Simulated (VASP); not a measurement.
All values below come from LDA (Ceperley-Alder, Perdew-Zunger), VASP's LDA PAW potentials (set 64) (plane waves; VASP).

The input files of a VASP run:

### POSCAR
```
TiC
1
    0.0000000000     2.1196516058     2.1196516058
    2.1196516058     0.0000000000     2.1196516058
    2.1196516058     2.1196516058     0.0000000000
Ti C
1 1
Direct
  0.0000000000   0.0000000000   0.0000000000
  0.5000000000   0.5000000000   0.5000000000
```

File KPOINTS:
```
Automatic mesh
0
Gamma
15 15 15
0 0 0
```

### INCAR
```
! general
SYSTEM =TiC
PREC   =Accurate
ENCUT  =620
LREAL  =.FALSE.
LASPH  =.TRUE.

! electronic loop
EDIFF  =1E-6
NELM   =100
ALGO   =Normal
LMAXMIX=4

! smearing
ISMEAR =1
SIGMA  =0.1

! ions
IBRION =2
NSW    =40
ISIF   =3
EDIFFG =-0.02
PSTRESS=50

! output
LWAVE  =.FALSE.
LCHARG =.FALSE.
```

POTCAR, in this order: Ti_sv C (LDA.64 set). Program: vasp_std.

Task: What does the run give for the energy per atom (σ→0), pressure, band gap (on the k-mesh)?

Result: 
```json
{
 "energy per atom (σ→0)": "-10267 meV/atom",
 "band gap (on the k-mesh)": "none (metal, semimetal or under 0.01 eV)",
 "pressure": "4.91 GPa"
}
```

OSZICAR:
```
...
DAV:   8    -0.205342261035E+02    0.34208E-01   -0.16957E-01  3060   0.563E+00    0.261E+00
DAV:   9    -0.205379895887E+02   -0.37635E-02   -0.86679E-02  3288   0.323E+00    0.815E-01
DAV:  10    -0.205349213218E+02    0.30683E-02   -0.15607E-02  3828   0.192E+00    0.421E-01
DAV:  11    -0.205343578088E+02    0.56351E-03   -0.41078E-03  3172   0.949E-01    0.100E-01
DAV:  12    -0.205342687915E+02    0.89017E-04   -0.50972E-04  3048   0.395E-01    0.260E-02
DAV:  13    -0.205342551750E+02    0.13617E-04   -0.36038E-05  4304   0.908E-02    0.816E-03
DAV:  14    -0.205342546065E+02    0.56849E-06   -0.12107E-06  1968   0.135E-02
   1 F= -.19939849E+02 E0= -.19939856E+02  d E =-.199398E+02
```

The compound is TiC in the rock salt structure. It was relaxed first under an external pressure of 5 GPa. With PSTRESS set, F and E0 in the last line of the OSZICAR include the PV term (they are enthalpies), while the energy per atom in the result leaves it out.
